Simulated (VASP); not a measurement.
OSZICAR of a VASP run on Sn₃Pd (space group Pm-3m):

File OSZICAR:
```
       N       E                     dE             d eps       ncg     rms          rms(c)
DAV:   1     0.407322403581E+03    0.40732E+03   -0.22822E+04  1283   0.231E+03
DAV:   2    -0.425002135725E+02   -0.44982E+03   -0.44159E+03  1247   0.592E+02
DAV:   3    -0.103540063822E+03   -0.61040E+02   -0.60318E+02  1436   0.192E+02
DAV:   4    -0.106010763201E+03   -0.24707E+01   -0.24509E+01  1437   0.432E+01
DAV:   5    -0.106106713089E+03   -0.95950E-01   -0.95937E-01  1839   0.786E+00    0.609E+00
DAV:   6    -0.981270997772E+02    0.79796E+01   -0.39961E+00  1352   0.252E+01    0.370E+00
DAV:   7    -0.966548760932E+02    0.14722E+01   -0.45891E-01  1310   0.628E+00    0.233E+00
DAV:   8    -0.966151220630E+02    0.39754E-01   -0.29849E-01  1317   0.315E+00    0.886E-01
DAV:   9    -0.966654610442E+02   -0.50339E-01   -0.13234E-01  1303   0.200E+00    0.315E-01
DAV:  10    -0.966958480894E+02   -0.30387E-01   -0.57396E-02  1296   0.150E+00    0.185E-01
DAV:  11    -0.966985609305E+02   -0.27128E-02   -0.27530E-03  1422   0.358E-01    0.103E-01
DAV:  12    -0.966957780994E+02    0.27828E-02   -0.52461E-03  1303   0.536E-01    0.587E-02
DAV:  13    -0.966983649330E+02   -0.25868E-02   -0.65053E-04  1324   0.188E-01    0.383E-02
DAV:  14    -0.966992646536E+02   -0.89972E-03   -0.74283E-04  1317   0.177E-01    0.835E-03
DAV:  15    -0.966992715704E+02   -0.69168E-05   -0.76115E-05  1317   0.592E-02    0.401E-03
DAV:  16    -0.966992524260E+02    0.19144E-04   -0.74346E-05  1296   0.556E-02    0.744E-03
DAV:  17    -0.966992824394E+02   -0.30013E-04   -0.31959E-05  1296   0.386E-02    0.112E-03
DAV:  18    -0.966992826977E+02   -0.25831E-06   -0.91780E-07   977   0.836E-03
   1 F= -.96699283E+02 E0= -.96697342E+02  d E =-.966993E+02
       N       E                     dE             d eps       ncg     rms          rms(c)
DAV:   1    -0.985737920468E+02   -0.18745E+01   -0.41028E+01  1379   0.882E+01    0.837E+00
DAV:   2    -0.971131258216E+02    0.14607E+01   -0.52177E+00  1310   0.247E+01    0.416E+00
DAV:   3    -0.968323462873E+02    0.28078E+00   -0.97296E-01  1340   0.976E+00    0.208E+00
DAV:   4    -0.967105240624E+02    0.12182E+00   -0.44496E-01  1657   0.722E+00    0.547E-01
DAV:   5    -0.967110113605E+02   -0.48730E-03   -0.59980E-02  1282   0.147E+00    0.240E-01
DAV:   6    -0.967160792403E+02   -0.50679E-02   -0.52674E-03  1268   0.351E-01    0.163E-01
DAV:   7    -0.967158797846E+02    0.19946E-03   -0.41199E-04  1844   0.107E-01    0.127E-01
DAV:   8    -0.967157365807E+02    0.14320E-03   -0.12137E-03  1254   0.166E-01    0.430E-02
DAV:   9    -0.967162832902E+02   -0.54671E-03   -0.38746E-04  1240   0.124E-01    0.267E-02
DAV:  10    -0.967162687718E+02    0.14518E-04   -0.17652E-05  1295   0.234E-02    0.123E-02
DAV:  11    -0.967162808225E+02   -0.12051E-04   -0.60128E-06  1128   0.171E-02    0.272E-03
DAV:  12    -0.967162812910E+02   -0.46848E-06   -0.23539E-06  1077   0.869E-03
   2 F= -.96716281E+02 E0= -.96714396E+02  d E =-.169986E-01
       N       E                     dE             d eps       ncg     rms          rms(c)
DAV:   1    -0.970060391837E+02   -0.28976E+00   -0.56210E+00  1364   0.299E+01    0.327E+00
DAV:   2    -0.968018281293E+02    0.20421E+00   -0.10560E+00  1275   0.100E+01    0.174E+00
DAV:   3    -0.967408787263E+02    0.60949E-01   -0.17037E-01  1304   0.410E+00    0.723E-01
DAV:   4    -0.967243204889E+02    0.16558E-01   -0.72731E-02  1644   0.290E+00    0.174E-01
DAV:   5    -0.967262006628E+02   -0.18802E-02   -0.48718E-03  1254   0.518E-01    0.113E-01
DAV:   6    -0.967259475527E+02    0.25311E-03   -0.27695E-03  1400   0.425E-01    0.627E-02
DAV:   7    -0.967259219810E+02    0.25572E-04   -0.39579E-04  1282   0.135E-01    0.308E-02
DAV:   8    -0.967259115843E+02    0.10397E-04   -0.11239E-04  1240   0.585E-02    0.260E-02
DAV:   9    -0.967259620149E+02   -0.50431E-04   -0.62007E-05  1324   0.551E-02    0.110E-02
DAV:  10    -0.967259602105E+02    0.18045E-05   -0.10747E-05  1264   0.198E-02    0.312E-03
DAV:  11    -0.967259628739E+02   -0.26634E-05   -0.12124E-06   828   0.812E-03    0.244E-03
DAV:  12    -0.967259632599E+02   -0.38606E-06   -0.45305E-07   635   0.523E-03
   3 F= -.96725963E+02 E0= -.96724054E+02  d E =-.266806E-01
```

**Question.** Which electronic solver shows in the log?

**Answer.** It is blocked Davidson (ALGO = Normal, or the opening steps of other solvers). The INCAR had ALGO = Normal.

**Question.** Can the final energy be trusted as converged?

**Answer.** The calculation finished and met its thresholds. It stopped with EDIFF = 1E-6, NELM = 100, NSW = 60 and EDIFFG = -0.02 after 3 ionic steps (r2SCAN meta-GGA, plane waves, VASP's PBE PAW potentials (set 64)). Energy and stress use the plane-wave basis of the starting cell.

The structure comes from an entry of the Crystallography Open Database listed as Sn3Pd (Pm-3m) with a = 3.976 Å. That lattice constant fits Pd3Sn, so the entry most likely has the two elements swapped, and the cubic Sn3Pd computed here is a hypothetical cell. This run relaxes it to a = 4.515 Å. Symmetry was kept, so distortions that lower it aren't found. The start is the result of an earlier pass.
